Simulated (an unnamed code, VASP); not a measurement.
# WS2: VASP beside the unnamed code, part 2 of 2

Aim: how closely do two programs agree when they are given the same cell, functional and k mesh? Of the first pair: The cell is taken from a series of runs on this material, whose earlier steps may have relaxed, scaled, displaced or heated it; both programs get it as it stands.

VASP 6.6.1 and the unnamed code.

So far. Step 3 (VASP: single point, PBEsol, pair 1): The run ends at a pressure of -0.30 GPa, with forces up to 0.15 eV/Å.

### Step 6. VASP: single point, PBEsol, start cell, pair 2

Level of this step: PBEsol, no spin polarisation; plane waves and PAW (W, S) (VASP).

The same cell, functional and mesh now go to VASP, with its own data sets.

Input file INCAR:

```
SYSTEM = WS2
PREC = Accurate
ENCUT = 520
EDIFF = 1E-06
NELM = 120
ISMEAR = 0
SIGMA = 0.01
LREAL = .FALSE.
ALGO = Normal
GGA = PS
NBANDS = 15
LASPH = .TRUE.
LORBIT = 11
LWAVE = .FALSE.
LCHARG = .FALSE.
ISIF = 2
LDIPOL = .TRUE.
IDIPOL = 3
DIPOL = 0.5 0.5 0.333
LVHAR = .TRUE.
GGA_COMPAT = .FALSE.
EFERMI = MIDGAP
NELMDL = -8
KPAR = 2
```

Input file POSCAR:

```
WS2
1.0
    3.0514713040      0.0000000000      0.0000000000
   -1.5257356520      2.6426516682      0.0000000000
    0.0000000000      0.0000000000     30.0000000000
W S
1 2
Direct
    0.3333333752      0.6666667504      0.3333333333
    0.6666667085      0.3333334171      0.3863492999
    0.6666667085      0.3333334171      0.2803173666
```

Input file KPOINTS:

```
Automatic mesh
0
Gamma
12 12 1
0 0 0
```

The projector-augmented-wave data sets are W and S (PBE family, release 64).

The run is started by

```console
> mpirun -np 2 vasp_std
```

Numbers of over 12 decimals in the logs are rounded to 6 here.

The log of the run:

```text
[banner, memory and clock lines left out]
running    2 mpi-ranks, on    1 nodes
[...]
[... a notice as in an earlier step ...]

 LDA part: xc-table for (Slater+PW92), standard interpolation
 POSCAR, INCAR and KPOINTS ok, starting setup
[...]
entering main loop
       N       E                     dE             d eps       ncg     rms          rms(c)
DAV:   1     0.142535070350E+03    0.14254E+03   -0.58847E+03   570   0.854E+02
DAV:   2    -0.962436130196E+01   -0.15216E+03   -0.14054E+03   998   0.170E+02
DAV:   3    -0.261501287974E+02   -0.16526E+02   -0.16407E+02   801   0.708E+01
DAV:   4    -0.264520666573E+02   -0.30194E+00   -0.30059E+00   776   0.119E+01
[...]
DAV:  24    -0.252164099445E+02   -0.27569E-05   -0.75170E-08   621   0.815E-04    0.235E-04
DAV:  25    -0.252164119636E+02   -0.20191E-05   -0.38594E-08   572   0.602E-04    0.207E-04
DAV:  26    -0.252164125680E+02   -0.60436E-06   -0.11462E-08   614   0.307E-04
   1 F= -.25216413E+02 E0= -.25216413E+02  d E =0.000000E+00
```

From OUTCAR (step 6):

```text
  Total        3.3845231      3.3845231      0.8123929      0.0000000      0.0000000      0.0000000
  in kB       22.4149411     22.4149411      5.3802969      0.0000000      0.0000000      0.0000000
  external PRESSURE =      16.7367264 kB  Pullay stress =       0.0000000 kB

 POSITION                                       TOTAL-FORCE (eV/Angst)
 -----------------------------------------------------------------------------------
      0.00000      1.76177     10.00000        -0.000000     -0.000000     -0.000000
      1.52574      0.88088     11.59048         0.000000      0.000000      0.263254
      1.52574      0.88088      8.40952         0.000000      0.000000     -0.263254
 -----------------------------------------------------------------------------------
    total drift:                                0.000000     -0.000220      0.000039

  FREE ENERGIE OF THE ION-ELECTRON SYSTEM (eV)
  ---------------------------------------------------
  free  energy   TOTEN  =       -25.2164125680 eV

  energy  without entropy=      -25.2164125680  energy(sigma->0) =      -25.21641257

[... 3 further parts left out ...]
[key lines of the parts left out:]
E-fermi :  -2.1934
```

The run ends at a pressure of 1.67 GPa, with forces up to 0.26 eV/Å.

### Step 7. Differences

What differs besides the data sets and the points named for the pairs above, as far as they apply: fixed occupations in the unnamed code, narrow Gaussian smearing in VASP; the data sets hold 26 valence electrons in the unnamed code (on its PAW soft_1 files) and 18 in VASP. Total energies have different zeros and are not compared.

Forces (eV/Å; atoms numbered as in POSCAR):

```
atom       unnamed x, y, z          VASP x, y, z
  W1   0.000, 0.000, 0.000   0.000, 0.000, 0.000
  S2   0.000, 0.000, 0.260   0.000, 0.000, 0.263
  S3  0.000, 0.000, -0.260  0.000, 0.000, -0.263
```

The forces differ by 1.6 meV/Å r.m.s., which is 1.3 % of the r.m.s. force of 0.124 eV/Å (both taken over all components). Where the cell holds vacuum, a pressure given here is an average over it and none of the material.

### Step 8. The unnamed code: relaxation, PBEsol

The two programs are compared at the cell with which this relaxation starts, whose forces are those of its first step.

The structure compared here is the start of the unnamed-code relaxation; VASP solves that cell, so the two are compared at the walk's first step.

Input file input.yaml:

```yaml
crystal:
  lattice:
    - [3.1773051722, 0.0, 0.0]
    - [-1.5886525861, 2.7516269947, 0.0]
    - [0.0, 0.0, 30.0]
  atoms:
    - { symbol: W, position: [0.3333333333, 0.6666666667, 0.3333333333] }
    - { symbol: S, position: [0.6666666667, 0.3333333333, 0.3855621539] }
    - { symbol: S, position: [0.6666666667, 0.3333333333, 0.2811045128] }
  periodic: [true, true, false]
kpoints:
  mp_grid: { grid: [12, 12, 1] }
hamiltonian:
  xc: pbesol
  pseudopotentials: { kind: paw, paw: { folder: soft_1 }, xc_functional: pbe }
scf:
  occupations: { method: fixed }
output:
  forces: true
  stress: true
  eigenvalues: true
relax:
  adjacent_minimum: "off"
  f_tol: 0.001
  max_steps: 60
```

The run is started by

```console
> dft run input.yaml --threads 4 --pin off --max-ram 16384MiB --backend cpu --events-out ev --progress --plain --runs-dir out
```

The log of the run:

```text
[...]
Crystal: 3 atoms, lattice volume = 262.283 Å³
Basis set: ecut = 420 eV, 5153 PW (Γ), exchange–correlation on 48×48×432 points (8 copies of the dense FFT grid, shifted against one another)
Bands: 17, of which v1, the nominal top of the filled ones, is band 13 counted from 1 (12 counted from 0)
Symmetry: 12 space group operations
[...]
--- Relaxed structure (4 steps of the walk, 4 accepted, 0 SCFs on fresh bases) ---
  F+E_penalty+E_count = -12030.06022245 eV   max|allowed force component| = 6.887e-4 eV/Å
  cell:  # Å, volume = 262.2828 Å³
    - [3.177305, 0.0, 0.0]
    - [-1.588653, 2.751627, 0.0]
    - [0.0, 0.0, 30.0]
  atoms:
    - { symbol: W, position: [0.333333, 0.666667, 0.333333] }
    - { symbol: S, position: [0.666667, 0.333333, 0.385182] }
    - { symbol: S, position: [0.666667, 0.333333, 0.281485] }
[key lines of the parts left out:]
SCF converged after 4 iterations
Free energy (F): -12030.060222 eV
Fermi energy:    -5.773073 eV
P = ½ c Tr σ = -1.7859 N/m
```

The job ended after 9.8 s (4 threads of Arm Neoverse V2, shared host; peak memory 0.52 GiB).

### Step 9. VASP: single point, PBEsol, start cell, pair 3

The same cell, functional and mesh now go to VASP, with its own data sets.

INCAR is that of step 6.

Input file POSCAR:

```
WS2
1.0
    3.1773051722      0.0000000000      0.0000000000
   -1.5886525861      2.7516269947      0.0000000000
    0.0000000000      0.0000000000     30.0000000000
W S
1 2
Direct
    0.3333333340      0.6666666679      0.3333333333
    0.6666666673      0.3333333346      0.3855621667
    0.6666666673      0.3333333346      0.2811045000
```

KPOINTS is that of step 6.

The run is started by

```console
> mpirun -np 2 vasp_std
```

The log of the run:

```text
[... set-up lines as in an earlier step ...]
 entering main loop
       N       E                     dE             d eps       ncg     rms          rms(c)
DAV:   1     0.140649836479E+03    0.14065E+03   -0.56725E+03   570   0.846E+02
DAV:   2    -0.808408405285E+01   -0.14873E+03   -0.13942E+03   983   0.161E+02
DAV:   3    -0.262903076578E+02   -0.18206E+02   -0.18059E+02   801   0.718E+01
DAV:   4    -0.266778599696E+02   -0.38755E+00   -0.38494E+00   753   0.131E+01
[...]
DAV:  24    -0.252932627962E+02   -0.34056E-05   -0.10873E-07   593   0.883E-04    0.263E-04
DAV:  25    -0.252932648721E+02   -0.20759E-05   -0.45926E-08   558   0.560E-04    0.676E-05
DAV:  26    -0.252932656050E+02   -0.73291E-06   -0.14210E-08   600   0.340E-04
   1 F= -.25293266E+02 E0= -.25293266E+02  d E =0.000000E+00
```

From OUTCAR (step 9):

```text
  Total       -1.4092420     -1.4092420     -0.8341512     -0.0000000      0.0000000      0.0000000
  in kB       -8.6084786     -8.6084786     -5.0954858     -0.0000000      0.0000000      0.0000000
  external PRESSURE =      -7.4374810 kB  Pullay stress =       0.0000000 kB

 POSITION                                       TOTAL-FORCE (eV/Angst)
 -----------------------------------------------------------------------------------
      0.00000      1.83442     10.00000        -0.000000     -0.000000      0.000000
      1.58865      0.91721     11.56687         0.000000      0.000000     -0.258133
      1.58865      0.91721      8.43313         0.000000      0.000000      0.258133
 -----------------------------------------------------------------------------------
    total drift:                               -0.000000     -0.000004      0.000010

  FREE ENERGIE OF THE ION-ELECTRON SYSTEM (eV)
  ---------------------------------------------------
  free  energy   TOTEN  =       -25.2932656050 eV

  energy  without entropy=      -25.2932656050  energy(sigma->0) =      -25.29326561

[... 1 part as in an earlier step ...]

[... 2 further parts left out ...]
[key lines of the parts left out:]
E-fermi :  -2.5175
```

The run ends at a pressure of -0.74 GPa, with forces up to 0.26 eV/Å.

### Step 10. Comparison

What differs besides the data sets and the points named for the pairs above, as far as they apply: the data sets hold 26 valence electrons in the unnamed code (on its PAW soft_1 files) and 18 in VASP. Total energies have different zeros and are not compared.

Forces (eV/Å; atoms numbered as in POSCAR):

```
atom       unnamed x, y, z          VASP x, y, z
  W1   0.000, 0.000, 0.000   0.000, 0.000, 0.000
  S2  0.000, 0.000, -0.227  0.000, 0.000, -0.258
  S3   0.000, 0.000, 0.227   0.000, 0.000, 0.258
```

The forces differ by 15 meV/Å r.m.s., which is 12.0 % of the r.m.s. force of 0.122 eV/Å (both taken over all components). Where the cell holds vacuum, a pressure given here is an average over it and none of the material.

### Step 11. Other set-ups

Further runs change the set-up of one program: the unnamed code's method, potentials or start, or VASP's data sets, cutoff or form of LDA. The table gives that difference for each run.

```
                                                      run  r.m.s. force difference (meV/Å)
                                                 as above                               15
VASP with the data sets W_sv and S and a cutoff of 400 eV                              9.6
```

### Step 12. Summary of results

| Property | Result |
| --- | --- |
| r.m.s. force difference (single point, PBEsol, pair 1) | 10 meV/Å |
| r.m.s. force difference (single point, PBEsol, start cell, pair 2) | 1.6 meV/Å |
| r.m.s. force difference (single point, PBEsol, start cell, pair 3) | 15 meV/Å |

What this shows: The r.m.s. force difference is 15 meV/Å (single point, PBEsol, start cell, pair 3), beyond the 12 meV/Å picked in this series as the mark of a large difference. The data sets hold unlike numbers of valence electrons (26 in the unnamed code and 18 in VASP), so part of the differences may come from the potentials. Single point, PBEsol, start cell, pair 3, VASP with the data sets W_sv and S and a cutoff of 400 eV: r.m.s. force difference goes from 15 to 9.6 meV/Å. 12 further pairs of this series are not shown here. Such differences can come from data sets, numerical settings and the points named under the comparisons, not from the functional's error against experiment.

[Lines on the potential files, build, host, timing and source positions are cut from VASP's logs without a mark.]

[Logs are printed without paths, hosts, clocks, repeated set-up lines and the standing remarks that a program may print on its own settings, such as how far it seeks lower states.]

[Hosts, paths, dates, database ids (printed as entryN), source tags and the programs' standing remarks are cut or masked in the printed files.]

[VASP runs that did not converge can be left out without a line of their own.]
